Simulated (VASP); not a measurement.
Input:

```
Sn
1.0
    0.00000     3.27798     3.27798
    3.27798     0.00000     3.27798
    3.27798     3.27798     0.00000
Sn
2
Direct
  0.00000   0.00000   0.00000
  0.25000   0.25000   0.25000
```

Level of theory: SCAN meta-GGA, VASP's PBE PAW potentials (set 64) (plane waves; VASP). Run with 520 eV cut-off, 11×11×11 Γ-centred mesh, tetrahedra with Blöchl corrections, potentials Sn_d.

Task: Give the energies of bands 12 to 17 at the high-symmetry points, in eV from the Fermi level.

Result: 
```tsv
band	Γ	X	U	L	W
12	-1.12	-7.80	-7.31	-6.51	-7.75
13	0.13	-2.49	-3.39	-1.13	-3.06
14	0.13	-2.49	-2.13	-1.13	-3.05
15	0.13	0.89	1.14	-0.17	3.37
16	2.13	0.89	3.41	3.30	3.37
17	2.13	7.68	5.77	3.30	4.25
```

It has no gap at this level: it comes out as a metal or semimetal. Spin–orbit coupling was left out; it would split the threefold level at Γ (bands 13 to 15).

The compound is Sn in the diamond structure, grey tin, stable below 13 °C. It was relaxed first.
